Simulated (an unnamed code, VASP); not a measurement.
# GaP (honeycomb GaP, 1 layer): VASP beside the unnamed code, part 2 of 2

Wanted: the spread between two codes on one cell, functional and k mesh. Of the first pair: The structure shown is the start of the unnamed-code relaxation below; VASP solves that cell, so the two are compared at the walk's first step.

VASP 6.6.1 and the unnamed code.

So far: The starting structure; the unnamed code: relaxation, PBE; VASP: single point, PBE, start cell, pair 1.

### 3. VASP: single point, PBE, start cell, pair 1 (continued)

Level of this step: PBE; plane waves and PAW (P, Ga_d) (VASP).

Numbers of over 12 decimals in the logs are rounded to 6 here.

OUTCAR, selected parts (step 3):

```text
ion  position               nearest neighbor table
   1  0.667  0.333  0.488-   2 2.29   2 2.29   2 2.29
   2  0.333  0.667  0.512-   1 2.29   1 2.29   1 2.29

  LATTYP: Found a hexagonal cell.
 ALAT       =     3.9000000000
 C/A-ratio  =     4.2051282051

 Subroutine GETGRP returns: Found  6 space group operations
 (whereof  6 operations were pure point group operations)

The static configuration has the point symmetry C_3v.

 Found     19 irreducible k-points:

   k-points           NKPTS =     19   k-points in BZ     NKDIM =     19   number of bands    NBANDS=     15

   dimension x,y,z NGX =    28 NGY =   28 NGZ =  108
   dimension x,y,z NGXF=    56 NGYF=   56 NGZF=  216

   ENCUT  =  400.0 eV  29.40 Ry    5.42 a.u.   6.36  6.36 26.74*2*pi/ulx,y,z

   NELECT =      18.0000    total number of electrons

 k-points in reciprocal lattice and weights: Automatic mesh
   0.00000000  0.00000000  0.00000000       0.007
   0.08333333  0.00000000  0.00000000       0.042
   0.16666667  0.00000000  0.00000000       0.042
   0.25000000 -0.00000000  0.00000000       0.042
   0.33333333  0.00000000  0.00000000       0.042
   0.41666667  0.00000000  0.00000000       0.042
   0.50000000 -0.00000000  0.00000000       0.021
   0.08333333  0.08333333  0.00000000       0.042
   0.16666667  0.08333333  0.00000000       0.083
[...]
0.33333333  0.25000000  0.00000000       0.083
   0.33333333  0.33333333  0.00000000       0.014

 dipolmoment           0.000000      0.000000     -0.058367 electrons x Angstroem

 average (electrostatic) potential at core
       1 -91.1358       2 -73.4595

 E-fermi :  -2.6852

 k-point     1 :       0.0000    0.0000    0.0000
  band No.  band energies     occupation
    ...
      5     -17.8752      2.00000
      6     -14.5071      2.00000
      7      -5.8122      2.00000
      8      -3.9800      2.00000
      9      -3.9800      2.00000
     10      -1.8833      0.00000
     11       0.2387      0.00000
     12       1.3222      0.00000
     13       1.3222      0.00000
     14       1.7374      0.00000
    ...

 k-point     2 :       0.0833    0.0000    0.0000
  band No.  band energies     occupation
    ...
      5     -17.8739      2.00000
      6     -14.4363      2.00000
      7      -5.7869      2.00000
      8      -4.6548      2.00000
      9      -4.1169      2.00000
     10      -1.3000      0.00000
     11       0.3214      0.00000
     12       1.2607      0.00000
     13       1.6070      0.00000
     14       1.8313      0.00000
    ...

 k-point     3 :       0.1667    0.0000    0.0000
  band No.  band energies     occupation
    ...
      5     -17.8699      2.00000
      6     -14.2266      2.00000
      7      -6.2043      2.00000
      8      -5.2695      2.00000
      9      -4.4446      2.00000
     10      -0.7273      0.00000
     11       0.4205      0.00000
     12       1.5697      0.00000
     13       2.0708      0.00000
     14       2.1687      0.00000
    ...

  Total       -0.1616983     -0.1616983     -0.0641253      0.0000000      0.0000000      0.0000000
  in kB       -1.1992573     -1.1992573     -0.4755942      0.0000000      0.0000000      0.0000000
  external PRESSURE =      -0.9580363 kB  Pullay stress =       0.0000000 kB

  energy-cutoff  :      400.00
  volume of cell :      216.02
      direct lattice vectors                 reciprocal lattice vectors
     3.900000000  0.000000000  0.000000000     0.256410256  0.148038534  0.000000000
    -1.950000000  3.377499000  0.000000000     0.000000000  0.296077068  0.000000000
     0.000000000  0.000000000 16.400000000     0.000000000  0.000000000  0.060975610

 POSITION                                       TOTAL-FORCE (eV/Angst)
 -----------------------------------------------------------------------------------
      1.95000      1.12583      8.00000        -0.000000      0.000000      0.021862
      0.00000      2.25167      8.40000         0.000000      0.000000     -0.021862
 -----------------------------------------------------------------------------------
    total drift:                               -0.000003      0.000000     -0.000477

  FREE ENERGIE OF THE ION-ELECTRON SYSTEM (eV)
  ---------------------------------------------------
  free  energy   TOTEN  =        -8.2613968613 eV

  energy  without entropy=       -8.2613968586  energy(sigma->0) =       -8.26139686

 vacuum level on the upper side and lower side of the slab         1.403         2.204

 total charge
# of ion       s       p       d       tot
------------------------------------------
    1        1.031   1.495   0.000   2.525
    2        0.906   0.782   9.993  11.681
--------------------------------------------------
tot          1.936   2.276   9.993  14.206

[... 3 further parts left out ...]
```

### 4. Comparison

Known differences besides the potentials themselves: the cutoff is 420 eV in the unnamed code and 400 eV in VASP. Total energies have different zeros and are not compared.

The largest component of a force difference here is 5 meV/Å. Where the cell holds vacuum, a pressure given here is an average over it and none of the material.

### 5. The unnamed code: relaxation, PBE

This run makes the geometry at which the two programs are then compared.

The structure compared here is the end of the unnamed-code relaxation.

This is the run of step 2 again, met here at its other cell.

### 6. VASP: single point, PBE, cell relaxed in part, pair 2

The same cell, functional, mesh and smearing now go to VASP, with its own data sets.

Input file INCAR:

```
SYSTEM = GaP
PREC = Accurate
ENCUT = 500
EDIFF = 1E-06
NELM = 120
ISMEAR = -1
SIGMA = 0.05
LREAL = .FALSE.
ALGO = Normal
GGA = PE
NBANDS = 15
LORBIT = 11
LWAVE = .FALSE.
LCHARG = .FALSE.
ISIF = 2
LDIPOL = .TRUE.
IDIPOL = 3
DIPOL = 0.5 0.5 0.5
LVHAR = .TRUE.
LASPH = .TRUE.
GGA_COMPAT = .FALSE.
EFERMI = MIDGAP
NELMDL = -8
```

Input file POSCAR:

```
GaP
1.0
    3.8975690641      0.0000000000      0.0000000000
   -1.9487845320      3.3753938225      0.0000000000
    0.0000000000      0.0000000000     16.4000000000
P Ga
1 1
Direct
    0.6666666667      0.3333333333      0.4883240732
    0.3333333334      0.6666666666      0.5116759268
```

Input file KPOINTS:

```
Automatic mesh
0
Gamma
12 12 1
0 0 0
```

Potentials, in the order of the species: P and Ga_d (PBE family, release 64).

Run with:

```console
$ mpirun -np 1 vasp_std
```

What it wrote:

```text
[... set-up lines as in an earlier step ...]
 entering main loop
       N       E                     dE             d eps       ncg     rms          rms(c)
DAV:   1     0.899864796025E+02    0.89986E+02   -0.75087E+03   586   0.938E+02
DAV:   2    -0.531871815488E-01   -0.90040E+02   -0.86529E+02   725   0.206E+02
DAV:   3    -0.841716017731E+01   -0.83640E+01   -0.83187E+01   717   0.657E+01
DAV:   4    -0.875551299504E+01   -0.33835E+00   -0.33814E+00   868   0.143E+01
[...]
DAV:  23    -0.826265097162E+01   -0.91401E-05   -0.71951E-07   564   0.273E-03    0.701E-04
DAV:  24    -0.826265226575E+01   -0.12941E-05   -0.70719E-08   537   0.123E-03    0.662E-04
DAV:  25    -0.826265304622E+01   -0.78047E-06   -0.36929E-08   453   0.102E-03
   1 F= -.82626530E+01 E0= -.82626530E+01  d E =-.298133E-08
```

OUTCAR, selected parts (step 6):

```text
  Total       -0.0260785     -0.0260785     -0.0039362     -0.0000000      0.0000000      0.0000000
  in kB       -0.1936559     -0.1936559     -0.0292295     -0.0000000      0.0000000      0.0000000
  external PRESSURE =      -0.1388471 kB  Pullay stress =       0.0000000 kB

 POSITION                                       TOTAL-FORCE (eV/Angst)
 -----------------------------------------------------------------------------------
      1.94878      1.12513      8.00851         0.000000     -0.000000     -0.005238
      0.00000      2.25026      8.39149        -0.000000      0.000000      0.005238
 -----------------------------------------------------------------------------------
    total drift:                               -0.000003      0.000002      0.001250

  FREE ENERGIE OF THE ION-ELECTRON SYSTEM (eV)
  ---------------------------------------------------
  free  energy   TOTEN  =        -8.2626530462 eV

  energy  without entropy=       -8.2626530432  energy(sigma->0) =       -8.26265304

[... 1 part as in an earlier step ...]

[... 2 further parts left out ...]
[key lines of the parts left out:]
E-fermi :  -2.6847
```

### 7. Comparison

What differs besides the data sets and the points named for the pairs above, as far as they apply: the cutoff is 420 eV in the unnamed code and 500 eV in VASP; the unnamed code's pressure holds a Pulay correction, VASP's none. Total energies have different zeros and are not compared.

The two programs side by side:

```tsv
quantity	unnamed code	VASP	difference
pressure (GPa)	0.00	-0.01	+0.01
gap on the k mesh (eV)	1.638	1.648	-0.011
```

The largest component of a force difference here is 6 meV/Å. A gap on the mesh is an upper bound, since the band edges may lie between its points. Where the cell holds vacuum, a pressure given here is an average over it and none of the material.

### 8. Outcome

- r.m.s. force difference (single point, PBE, start cell, pair 1): 3.0 meV/Å
- difference in gap on the k mesh (single point, PBE, cell relaxed in part, pair 2): -0.011 eV

What this shows: The r.m.s. force difference is 3.0 meV/Å (single point, PBE, start cell, pair 1), within the 12 meV/Å picked in this series as the mark of a large difference. How closely two codes agree says nothing of how well the functional describes the real material.

[Lines on the potential files, build, host, timing and source positions are cut from VASP's logs without a mark.]

[Logs are printed without paths, hosts, clocks, repeated set-up lines and the standing remarks that a program may print on its own settings, such as how far it seeks lower states.]

[Hosts, paths, dates, database ids (printed as entryN), source tags and the programs' standing remarks are cut or masked in the printed files.]

[VASP runs that did not converge can be left out without a line of their own.]
